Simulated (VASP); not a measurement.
# What spin-orbit coupling changes in Pb (Lead)

What does spin-orbit coupling change in Pb (Lead), and what does it cost? All runs use LDA. Left out of this account: 1 further run (self-consistent run: a reference on another mesh). The start is a cell from a database of measured crystal structures.

Calculated with VASP 6.6.1; LDA; plane waves and PAW (Pb_d), in the first sound run; inputs show where later runs differ.

## 1. The structure

It takes space group Fm-3m (No. 225, cubic). Conventional cell: a = 4.950 Å, b = 4.950 Å, c = 4.950 Å, α = 90.00°, β = 90.00°, γ = 90.00°. Pb has 12 Pb at 3.50 Å nearest.

## 2. Bands along the symmetry lines (LDA)

Levels along the symmetry lines show where the bands peak and cross; KPOINTS_OPT computes them in the converged potential. LDA, the lowest rung, knows the local density alone.

INCAR reads:

```
SYSTEM = Pb
PREC = Accurate
ENCUT = 400
EDIFF = 1E-06
NELM = 100
ISMEAR = -1
SIGMA = 0.05
LREAL = .FALSE.
ALGO = Normal
GGA = CA
NBANDS = 18
LORBIT = 11
LWAVE = .FALSE.
LCHARG = .FALSE.
KPAR = 2
```

POSCAR reads:

```
Pb
1.0
    0.0000000000      2.4750200000      2.4750200000
    2.4750200000      0.0000000000      2.4750200000
    2.4750200000      2.4750200000      0.0000000000
Pb
1
Direct
    0.0000000000      0.0000000000      0.0000000000
```

KPOINTS reads:

```
Automatic mesh
0
Gamma
12 12 12
0 0 0
```

KPOINTS_OPT reads:

```
Line mode
16
Line-mode
Reciprocal
  0.00000000   0.00000000   0.00000000 GAMMA
  0.50000000   0.00000000   0.50000000 X

  0.50000000   0.00000000   0.50000000 X
  0.50000000   0.25000000   0.75000000 W

  0.50000000   0.25000000   0.75000000 W
  0.37500000   0.37500000   0.75000000 K

  0.37500000   0.37500000   0.75000000 K
  0.00000000   0.00000000   0.00000000 GAMMA

  0.00000000   0.00000000   0.00000000 GAMMA
  0.50000000   0.50000000   0.50000000 L

  0.50000000   0.50000000   0.50000000 L
  0.62500000   0.25000000   0.62500000 U

  0.62500000   0.25000000   0.62500000 U
  0.50000000   0.25000000   0.75000000 W

  0.50000000   0.25000000   0.75000000 W
  0.50000000   0.50000000   0.50000000 L

  0.50000000   0.50000000   0.50000000 L
  0.37500000   0.37500000   0.75000000 K

  0.62500000   0.25000000   0.62500000 U
  0.50000000   0.00000000   0.50000000 X
```

Potentials, in the order of the species: Pb_d (LDA family, release 64).

Run with:

```bash
$ mpirun -np 2 vasp_std
```

Output:

```text
[banner, memory and clock lines left out]
running    2 mpi-ranks, on    1 nodes
 distrk:  each k-point on    1 cores,    2 groups
 distr:  one band on    1 cores,    1 groups

 POSCAR found type information on POSCAR Pb
 POSCAR found :  1 types and       1 ions
 LDA part: xc-table for (Slater(with rela. corr.)+CA(PZ))
 , standard interpolation
 POSCAR, INCAR and KPOINTS ok, starting setup
 FFT: planning ... GRIDC
 FFT: planning ... GRID_SOFT
 FFT: planning ... GRID
 WAVECAR not read
 entering main loop
       N       E                     dE             d eps       ncg     rms          rms(c)
DAV:   1     0.107695993047E+03    0.10770E+03   -0.56612E+03  2704   0.758E+02
DAV:   2     0.181343445421E+01   -0.10588E+03   -0.99696E+02  2752   0.235E+02
DAV:   3    -0.412660215073E+01   -0.59400E+01   -0.59075E+01  3254   0.587E+01
DAV:   4    -0.424703832161E+01   -0.12044E+00   -0.12037E+00  3216   0.822E+00
DAV:   5    -0.425109618481E+01   -0.40579E-02   -0.40575E-02  3460   0.151E+00    0.542E-01
DAV:   6    -0.423955939788E+01    0.11537E-01   -0.10999E-02  3328   0.154E+00    0.259E-01
DAV:   7    -0.423654679879E+01    0.30126E-02   -0.43683E-03  3484   0.866E-01    0.820E-02
DAV:   8    -0.423630933629E+01    0.23746E-03   -0.33204E-04  3740   0.226E-01    0.836E-03
DAV:   9    -0.423630927347E+01    0.62827E-07   -0.61015E-06  3582   0.314E-02
   1 F= -.42363093E+01 E0= -.42317488E+01  d E =-.912097E-02
 Start KPOINTS_OPT (optional k-point list driver)
k-point batch [1-72\160]
       N       E                     dE             ncg
DAV:   1     0.185508851410E+04   -0.23606E+05     2708
DAV:   2    -0.582279760900E+04   -0.76779E+04     2734
DAV:   3    -0.627899711926E+04   -0.45620E+03     3256
DAV:   4    -0.628852446405E+04   -0.95273E+01     3404
DAV:   5    -0.628886542182E+04   -0.34096E+00     3536
DAV:   6    -0.628887733089E+04   -0.11909E-01     3608
DAV:   7    -0.628887759002E+04   -0.25912E-03     3652
DAV:   8    -0.628887759273E+04   -0.27126E-05     2678
DAV:   9    -0.628887759295E+04   -0.22455E-06     2340
[...]
k-point batch [145-160\160]
       N       E                     dE             ncg
DAV:   1     0.288247400484E+05   -0.77201E+04      586
DAV:   2     0.271445103071E+05   -0.16802E+04      632
DAV:   3     0.270486967102E+05   -0.95814E+02      798
DAV:   4     0.270469282349E+05   -0.17685E+01      776
DAV:   5     0.270468640430E+05   -0.64192E-01      896
DAV:   6     0.270468617621E+05   -0.22808E-02      840
DAV:   7     0.270468617518E+05   -0.10281E-04      872
DAV:   8     0.270468617517E+05   -0.11599E-06      686
```

Wall time 31 s (2 MPI ranks of AMD EPYC 7R43, shared host); peak memory 0.24 GiB.

The logs omit lines about the potential files and the build; timing stands in the text.

Parts of OUTCAR (step 2):

```text
ion  position               nearest neighbor table
   1  0.000  0.000  0.000-

  LATTYP: Found a face centered cubic cell.
 ALAT       =     4.9500400000

 Subroutine GETGRP returns: Found 48 space group operations
 (whereof 48 operations were pure point group operations)

The static configuration has the point symmetry O_h .

 Found     72 irreducible k-points:

   k-points           NKPTS =     72   k-points in BZ     NKDIM =     72   number of bands    NBANDS=     18

   dimension x,y,z NGX =    24 NGY =   24 NGZ =   24
   dimension x,y,z NGXF=    48 NGYF=   48 NGZF=   48

   ENCUT  =  400.0 eV  29.40 Ry    5.42 a.u.   5.71  5.71  5.71*2*pi/ulx,y,z

   NELECT =      14.0000    total number of electrons

 k-points in reciprocal lattice and weights: Automatic mesh
   0.00000000  0.00000000  0.00000000       0.001
   0.08333333  0.00000000  0.00000000       0.005
   0.16666667  0.00000000  0.00000000       0.005
   0.25000000  0.00000000  0.00000000       0.005
   0.33333333  0.00000000  0.00000000       0.005
   0.41666667  0.00000000  0.00000000       0.005
   0.50000000  0.00000000  0.00000000       0.002
   0.08333333  0.08333333  0.00000000       0.003
   0.16666667  0.08333333  0.00000000       0.014
[...]
-0.33333333  0.50000000  0.16666667       0.007
  -0.25000000  0.50000000  0.25000000       0.003

 average (electrostatic) potential at core
       1 -90.3853

 E-fermi :   7.0429

 k-point     1 :       0.0000    0.0000    0.0000
  band No.  band energies     occupation
    ...
      2      -9.9952      2.00000
      3      -9.9952      2.00000
      4      -9.8525      2.00000
      5      -9.8525      2.00000
      6      -4.7561      2.00000
      7      14.3569      0.00000
      8      14.3569      0.00000
      9      14.3569      0.00000
     10      16.8365      0.00000
     11      18.4763      0.00000
    ...

 k-point     2 :       0.0833    0.0000    0.0000
  band No.  band energies     occupation
    ...
      2      -9.9852      2.00000
      3      -9.9852      2.00000
      4      -9.8531      2.00000
      5      -9.8531      2.00000
      6      -4.6225      2.00000
      7      12.8583      0.00000
      8      14.1934      0.00000
      9      14.1934      0.00000
     10      16.5564      0.00000
     11      19.1032      0.00000
    ...

 k-point     3 :       0.1667    0.0000    0.0000
  band No.  band energies     occupation
    ...
      2      -9.9653      2.00000
      3      -9.9653      2.00000
      4      -9.8469      2.00000
      5      -9.8469      2.00000
      6      -4.2216      2.00000
      7      10.2941      0.00000
      8      13.7960      0.00000
      9      13.7960      0.00000
     10      16.2501      0.00000
     11      19.6576      0.00000
    ...

  Total       -0.3179620     -0.3179620     -0.3179620     -0.0000000     -0.0000000     -0.0000000
  in kB      -16.8004002    -16.8004002    -16.8004002     -0.0000000     -0.0000000     -0.0000000
  external PRESSURE =     -16.8004002 kB  Pullay stress =       0.0000000 kB

  energy-cutoff  :      400.00
  volume of cell :       30.32
      direct lattice vectors                 reciprocal lattice vectors
     0.000000000  2.475020000  2.475020000    -0.202018570  0.202018570  0.202018570
     2.475020000  0.000000000  2.475020000     0.202018570 -0.202018570  0.202018570
     2.475020000  2.475020000  0.000000000     0.202018570  0.202018570 -0.202018570

 POSITION                                       TOTAL-FORCE (eV/Angst)
 -----------------------------------------------------------------------------------
      0.00000      0.00000      0.00000         0.000000     -0.000000      0.000000
 -----------------------------------------------------------------------------------
    total drift:                               -0.000000     -0.000000     -0.000000

  FREE ENERGIE OF THE ION-ELECTRON SYSTEM (eV)
  ---------------------------------------------------
  free  energy   TOTEN  =        -4.2363092735 eV

  energy  without entropy=       -4.2271883059  energy(sigma->0) =       -4.23174879

 total charge
# of ion       s       p       d       tot
------------------------------------------
    1        1.405   0.753   9.805  11.963

[... 3 further parts left out ...]
```

Spin-orbit coupling is off here; with elements this heavy it splits and shifts levels by tenths of an eV or more.

Numbers from this step:

```yaml
scf_cycles: 9
electrons: 14
bands: 18
irreducible_k_points: 72
symmetry_operations: 48
free_energy_toten: -4.236 eV
energy_at_zero_smearing: -4.232 eV
fermi_energy: 7.043 eV
pressure: -1.680 GPa
metallic: yes
```

The electronic bands at the labelled points (eV, zero at the Fermi level; # counts the bands kept):

| point | #1 | #2 | #3 | #4 | #5 | #6 |
| --- | --- | --- | --- | --- | --- | --- |
| Γ | -11.80 | 7.31 | 7.31 | 7.31 | 9.79 | 11.43 |
| 0.47 of the way | -10.41 | 2.65 | 4.14 | 4.14 | 7.76 | 8.06 |
| X | -6.78 | -3.31 | 1.98 | 1.98 | 5.43 | 6.69 |
| 0.53 of the way | -6.72 | -2.74 | 0.44 | 0.84 | 7.83 | 8.81 |
| W | -6.68 | -1.41 | -1.41 | 0.24 | 10.84 | 12.16 |
| 0.47 of the way | -6.78 | -2.06 | -1.14 | 1.29 | 8.64 | 11.51 |
| K | -6.86 | -2.32 | -1.25 | 2.90 | 6.51 | 11.35 |
| 0.47 of the way | -9.78 | 0.18 | 1.88 | 6.38 | 9.28 | 11.53 |
| Γ | -11.80 | 7.31 | 7.31 | 7.31 | 9.79 | 11.43 |
| 0.47 of the way | -10.75 | 1.20 | 6.38 | 6.38 | 9.05 | 11.73 |
| L | -8.18 | -4.23 | 5.48 | 5.48 | 9.27 | 9.52 |
| 0.53 of the way | -7.68 | -3.45 | 1.47 | 4.19 | 7.47 | 12.74 |
| U | -6.86 | -2.32 | -1.25 | 2.90 | 6.51 | 11.35 |
| 0.47 of the way | -6.80 | -2.12 | -1.16 | 1.56 | 8.25 | 11.47 |
| W | -6.68 | -1.41 | -1.41 | 0.24 | 10.84 | 12.16 |
| 0.47 of the way | -7.53 | -3.19 | 1.05 | 2.98 | 8.86 | 11.05 |
| L | -8.18 | -4.23 | 5.48 | 5.48 | 9.27 | 9.52 |
| 0.47 of the way | -7.80 | -3.63 | 2.09 | 4.42 | 7.68 | 12.21 |
| K | -6.86 | -2.32 | -1.25 | 2.90 | 6.51 | 11.35 |
| jump to U | -6.86 | -2.32 | -1.25 | 2.90 | 6.51 | 11.35 |
| 0.53 of the way | -6.76 | -3.09 | 0.68 | 2.19 | 5.98 | 7.95 |
| X | -6.78 | -3.31 | 1.98 | 1.98 | 5.43 | 6.69 |

The electronic bands as a text plot (rows in eV, shown from -8.0 to 6.7 only):

```
    6.4 | *      *           *     * **        *             **
    5.8 | **   ** *             *      ***              *      **
    5.2 |  *     *          *   *         **           * **
    4.5 |   *              *   *    *       *         ** *
    3.9 |    *            *                * *             *
    3.3 |   * *          *    *               *      *    * **
    2.7 |      *        *      *               *      *       *
    2.1 |       **           **      *      *   *   *          **
    1.5 |    *    **   *                             *     *
    0.9 |     *    *                             * *           *
    0.3 |           ***     **        *      *    * *
   -0.3 |           *      *                                * *
   -1.0 |      *     ****   *                 **** *
   -1.6 |            **  ***           *         **          *
   -2.2 |           *  ****                   ***  *         *
   -2.8 |       *  *                    *    *      *       * **
   -3.4 |        **                         *        *     *    *
   -4.0 |                                ***          *****
   -4.6 |
   -5.2 |
   -5.9 |
   -6.5 |         *****                          **            **
   -7.1 |       **     ****                   ***  **       ***
   -7.7 |                                   **       **   **
         Γ       X    W  K        Γ      L     U  W     L   K|U X
```

There is no gap at this level.

## 3. Bands along the symmetry lines (LDA + SOC)

This step: LDA, spin-orbit coupling; plane waves and PAW (Pb_d) (VASP 6.6.1).

The mesh alone shows little of the dispersion and can miss band extrema, so KPOINTS_OPT adds a path through the symmetry points after the self-consistent cycle. Spin-orbit coupling needs spinors and the noncollinear program, where each band holds one electron.

INCAR, as its differences from that of step 2:

```diff
@@ -10,3 +10,8 @@
 GGA = CA
-NBANDS = 18
+LNONCOLLINEAR = .TRUE.
+MAGMOM = 0 0 0
+NBANDS = 26
+GGA_COMPAT = .FALSE.
+LASPH = .TRUE.
+LSORBIT = .TRUE.
 LORBIT = 11
```

POSCAR is that of step 2.

KPOINTS is that of step 2.

KPOINTS_OPT is that of step 2.

Run with:

```bash
$ mpirun -np 2 vasp_ncl
```

Output:

```text
[... set-up lines as in an earlier step ...]
 entering main loop
       N       E                     dE             d eps       ncg     rms          rms(c)
DAV:   1     0.140833133526E+03    0.14083E+03   -0.56630E+03  3794   0.108E+03
DAV:   2     0.604251243192E+01   -0.13479E+03   -0.12924E+03  3810   0.322E+02
DAV:   3    -0.444609688506E+01   -0.10489E+02   -0.10387E+02  4602   0.114E+02
DAV:   4    -0.478742145063E+01   -0.34132E+00   -0.34105E+00  4740   0.219E+01
DAV:   5    -0.480545475935E+01   -0.18033E-01   -0.18032E-01  5774   0.448E+00    0.537E-01
DAV:   6    -0.479770514723E+01    0.77496E-02   -0.10048E-02  5288   0.176E+00    0.249E-01
DAV:   7    -0.479531400298E+01    0.23911E-02   -0.31660E-03  5466   0.891E-01    0.191E-01
DAV:   8    -0.479515457846E+01    0.15942E-03   -0.13029E-04  4668   0.129E-01    0.313E-02
DAV:   9    -0.479505129664E+01    0.10328E-03   -0.50622E-05  4874   0.133E-01    0.321E-03
DAV:  10    -0.479505109952E+01    0.19712E-06   -0.84132E-07  3814   0.135E-02
   1 F= -.47950511E+01 E0= -.47909265E+01  d E =-.824915E-02  mag=     0.0000     0.0000    -0.0000
 Start KPOINTS_OPT (optional k-point list driver)
k-point batch [1-72\160]
       N       E                     dE             ncg
DAV:   1     0.422159373734E+04   -0.19054E+05     3760
DAV:   2    -0.548705258697E+04   -0.97086E+04     3874
DAV:   3    -0.628938613445E+04   -0.80233E+03     4602
DAV:   4    -0.631619438727E+04   -0.26808E+02     4998
DAV:   5    -0.631744976962E+04   -0.12554E+01     5786
DAV:   6    -0.631746594806E+04   -0.16178E-01     5004
DAV:   7    -0.631746632870E+04   -0.38064E-03     5796
DAV:   8    -0.631746633273E+04   -0.40292E-05     3906
DAV:   9    -0.631746633312E+04   -0.38335E-06     3510
[...]
k-point batch [145-160\160]
       N       E                     dE             ncg
DAV:   1     0.271278977912E+05   -0.68306E+04      832
DAV:   2     0.249647165754E+05   -0.21632E+04      840
DAV:   3     0.248055369567E+05   -0.15918E+03     1032
DAV:   4     0.248004643883E+05   -0.50726E+01     1210
DAV:   5     0.248002680572E+05   -0.19633E+00     1296
DAV:   6     0.248002642750E+05   -0.37822E-02     1200
DAV:   7     0.248002642127E+05   -0.62270E-04     1294
DAV:   8     0.248002642120E+05   -0.69891E-06      846
```

It took 1.7 min on 2 MPI ranks; peak memory 0.41 GiB; 3.2 min of CPU time.

OUTCAR, selected parts (step 3):

```text
The static configuration has the point symmetry O_h .

 Found     72 irreducible k-points:

   k-points           NKPTS =     72   k-points in BZ     NKDIM =     72   number of bands    NBANDS=     26

   NELECT =      14.0000    total number of electrons

 E-fermi :   6.9586

 k-point     1 :       0.0000    0.0000    0.0000
  band No.  band energies     occupation
    ...
      8      -8.8131      1.00000
      9      -8.8131      1.00000
     10      -8.8131      1.00000
     11      -4.7262      1.00000
     12      -4.7262      1.00000
     13      12.2184      0.00000
     14      12.2184      0.00000
     15      15.2849      0.00000
     16      15.2849      0.00000
     17      15.2849      0.00000
    ...

 k-point     2 :       0.0833    0.0000    0.0000
  band No.  band energies     occupation
    ...
      8      -8.8182      1.00000
      9      -8.8038      1.00000
     10      -8.8038      1.00000
     11      -4.5929      1.00000
     12      -4.5929      1.00000
     13      11.6731      0.00000
     14      11.6731      0.00000
     15      14.1508      0.00000
     16      14.1508      0.00000
     17      15.0901      0.00000
    ...

  Total       -0.3258194     -0.3258194     -0.3258194      0.0000000      0.0000000      0.0000000
  in kB      -17.2155706    -17.2155706    -17.2155706      0.0000000      0.0000000      0.0000000
  external PRESSURE =     -17.2155706 kB  Pullay stress =       0.0000000 kB

 POSITION                                       TOTAL-FORCE (eV/Angst)
 -----------------------------------------------------------------------------------
      0.00000      0.00000      0.00000         0.000000     -0.000000      0.000000
 -----------------------------------------------------------------------------------
    total drift:                               -0.000000      0.000000     -0.000000

  FREE ENERGIE OF THE ION-ELECTRON SYSTEM (eV)
  ---------------------------------------------------
  free  energy   TOTEN  =        -4.7950510995 eV

  energy  without entropy=       -4.7868019484  energy(sigma->0) =       -4.79092652

 Spin-Orbit-Coupling matrix elements
 Ion:    1  E_soc:     -1.1760090

 total charge
# of ion       s       p       d       tot
------------------------------------------
    1        1.400   0.768   9.806  11.974

 magnetization (x)
# of ion       s       p       d       tot
------------------------------------------
    1       -0.000   0.000   0.000  -0.000

 magnetization (y)
# of ion       s       p       d       tot
------------------------------------------
    1       -0.000   0.000  -0.000  -0.000

 magnetization (z)
# of ion       s       p       d       tot
------------------------------------------
    1        0.000   0.000   0.000   0.000

[... 7 parts as in an earlier step ...]

[... 5 further parts left out ...]
```

LASPH is switched on together with spin-orbit coupling, so the change from the scalar run holds both.

Numbers from this step:

```
SCF cycles              : 10
bands                   : 26
free energy (TOTEN)     : -4.795 eV
energy at zero smearing : -4.791 eV
Fermi energy            : 6.959 eV
pressure                : -1.722 GPa
```

On-site spin-orbit energy by atom:

| atom | on-site spin-orbit energy (eV) |
| --- | --- |
| Pb1 | -1.18 |

Electronic bands along the path, in eV, zero at the Fermi level; # counts the bands kept:

| point | #3 | #4 | #5 | #6 | #7 | #8 | #9 | #10 |
| --- | --- | --- | --- | --- | --- | --- | --- | --- |
| Γ | 5.26 | 5.26 | 8.33 | 8.33 | 8.33 | 8.33 | 9.89 | 9.89 |
| 0.47 of the way | 2.06 | 2.06 | 4.03 | 4.03 | 4.89 | 4.89 | 7.86 | 7.86 |
| X | -3.38 | -3.38 | 1.46 | 1.46 | 2.65 | 2.65 | 5.53 | 5.53 |
| 0.53 of the way | -2.85 | -2.85 | 0.29 | 0.29 | 1.20 | 1.20 | 7.89 | 7.89 |
| W | -2.01 | -2.01 | -0.90 | -0.90 | 0.44 | 0.44 | 10.80 | 10.80 |
| 0.47 of the way | -2.30 | -2.30 | -0.94 | -0.94 | 1.45 | 1.45 | 8.71 | 8.71 |
| K | -2.51 | -2.51 | -1.09 | -1.09 | 3.01 | 3.01 | 6.62 | 6.62 |
| 0.47 of the way | -0.01 | -0.01 | 1.98 | 1.98 | 6.46 | 6.46 | 9.38 | 9.38 |
| Γ | 5.26 | 5.26 | 8.33 | 8.33 | 8.33 | 8.33 | 9.89 | 9.89 |
| 0.47 of the way | 1.06 | 1.06 | 5.58 | 5.58 | 7.29 | 7.29 | 9.15 | 9.15 |
| L | -4.25 | -4.25 | 4.61 | 4.61 | 6.39 | 6.39 | 9.37 | 9.37 |
| 0.53 of the way | -3.48 | -3.48 | 1.42 | 1.42 | 4.34 | 4.34 | 7.57 | 7.57 |
| U | -2.51 | -2.51 | -1.09 | -1.09 | 3.01 | 3.01 | 6.62 | 6.62 |
| 0.47 of the way | -2.35 | -2.35 | -0.97 | -0.97 | 1.70 | 1.70 | 8.33 | 8.33 |
| W | -2.01 | -2.01 | -0.90 | -0.90 | 0.44 | 0.44 | 10.80 | 10.80 |
| 0.47 of the way | -3.24 | -3.24 | 1.00 | 1.00 | 3.17 | 3.17 | 8.93 | 8.93 |
| L | -4.25 | -4.25 | 4.61 | 4.61 | 6.39 | 6.39 | 9.37 | 9.37 |
| 0.47 of the way | -3.66 | -3.66 | 2.00 | 2.00 | 4.59 | 4.59 | 7.78 | 7.78 |
| K | -2.51 | -2.51 | -1.09 | -1.09 | 3.01 | 3.01 | 6.62 | 6.62 |
| jump to U | -2.51 | -2.51 | -1.09 | -1.09 | 3.01 | 3.01 | 6.62 | 6.62 |
| 0.53 of the way | -3.17 | -3.17 | 0.62 | 0.62 | 2.41 | 2.41 | 6.09 | 6.09 |
| X | -3.38 | -3.38 | 1.46 | 1.46 | 2.65 | 2.65 | 5.53 | 5.53 |

There is no gap at this level. Without the coupling there was no gap either. The run took 3.3 times the core time, with 26 spinor bands against 18.

[end of part 1 of 3]

[Lines on the potential files, build, host, timing and source positions are cut from VASP's logs without a mark.]

[Logs are printed without paths, hosts, clocks, repeated set-up lines and the standing remarks that a program may print on its own settings, such as how far it seeks lower states.]

[Hosts, paths, dates, database ids (printed as entryN), source tags and the programs' standing remarks are cut or masked in the printed files.]

[A measured line is paired with the nearest computed mode of its activity, which favours agreement.]

[In band tables of VASP the shares of atoms and orbitals are scaled to a sum of 1 inside the atoms' spheres.]
